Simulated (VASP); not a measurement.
Computed with LDA (Ceperley-Alder, Perdew-Zunger) with spin-orbit coupling, VASP's LDA PAW potentials (set 64) (plane waves; VASP).

VASP ran on this input.

POSCAR:
```
Pd
1
    2.6916458215     0.0000000000     0.0000000000
   -1.3458229107     2.3310337174     0.0000000000
    0.0000000000     0.0000000000     4.5229307645
Pd
2
Direct
  0.6666670000   0.3333330000   0.7500000000
  0.3333330000   0.6666670000   0.2500000000
```

KPOINTS_OPT:
```
k-points along high-symmetry lines
5
Line-mode
Reciprocal
  0.000000   0.000000   0.000000 ! GAMMA
  0.500000   0.000000   0.000000 ! M

  0.500000   0.000000   0.000000 ! M
  0.333333   0.333333   0.000000 ! K

  0.333333   0.333333   0.000000 ! K
  0.000000   0.000000   0.000000 ! GAMMA

  0.000000   0.000000   0.000000 ! GAMMA
  0.000000   0.000000   0.500000 ! A

  0.000000   0.000000   0.500000 ! A
  0.500000   0.000000   0.500000 ! L

  0.500000   0.000000   0.500000 ! L
  0.333333   0.333333   0.500000 ! H

  0.333333   0.333333   0.500000 ! H
  0.000000   0.000000   0.500000 ! A

  0.500000   0.000000   0.500000 ! L
  0.500000   0.000000   0.000000 ! M

  0.333333   0.333333   0.500000 ! H
  0.333333   0.333333   0.000000 ! K
```

INCAR:
```
! general
SYSTEM     = Pd
PREC       = Accurate
ENCUT      = 400
LREAL      = .FALSE.   ! projection in real space or not
LASPH      = .TRUE.

! electronic loop
EDIFF      = 1E-6
NELM       = 100
ALGO       = Normal   ! blocked Davidson
LMAXMIX    = 4   ! l cut-off of mixed one-centre charges

! smearing
ISMEAR     = 0   ! Gaussian
SIGMA      = 0.05

! functional
GGA_COMPAT = .FALSE.

! spin
MAGMOM     = 0 0 0 0 0 0
LSORBIT    = .TRUE.

! output
LWAVE      = .FALSE.
LCHARG     = .FALSE.
```

### KPOINTS
```
Automatic mesh
0
Gamma
14 14 7
0 0 0
```

POTCAR, in this order: Pd (LDA.64 set). Program: vasp_ncl.

Problem. Estimate the energy per atom (σ→0), band gap (over mesh and band path).

Solution. 
```
Quantity                                                              Result
----------------------------------  ----------------------------------------
energy per atom (σ→0)                                         -6.499 eV/atom
band gap (over mesh and band path)  none (metal, semimetal or under 0.01 eV)
```

### OSZICAR
```
...
DAV:   7    -0.130099719808E+02    0.35743E-01   -0.24717E-02  5724   0.136E+00    0.289E+00
DAV:   8    -0.130010125934E+02    0.89594E-02   -0.31297E-03  5620   0.559E-01    0.630E-01
DAV:   9    -0.130010189686E+02   -0.63752E-05   -0.41994E-05  5972   0.514E-02    0.640E-02
DAV:  10    -0.130010265629E+02   -0.75942E-05   -0.69940E-06  5744   0.258E-02    0.276E-02
DAV:  11    -0.130010284321E+02   -0.18693E-05   -0.15669E-06  4840   0.125E-02    0.616E-03
DAV:  12    -0.130010284866E+02   -0.54479E-07   -0.86149E-08  2876   0.311E-03
   1 F= -.13001028E+02 E0= -.12997863E+02  d E =-.633119E-02  mag=     0.0000     0.0000    -0.0000
       N       E                     dE             ncg
```

The structure comes from a computed database's Pd entry (P6_3/mmc); how it stands against other phases isn't given here. It was relaxed first, which changed the volume by -9 %.
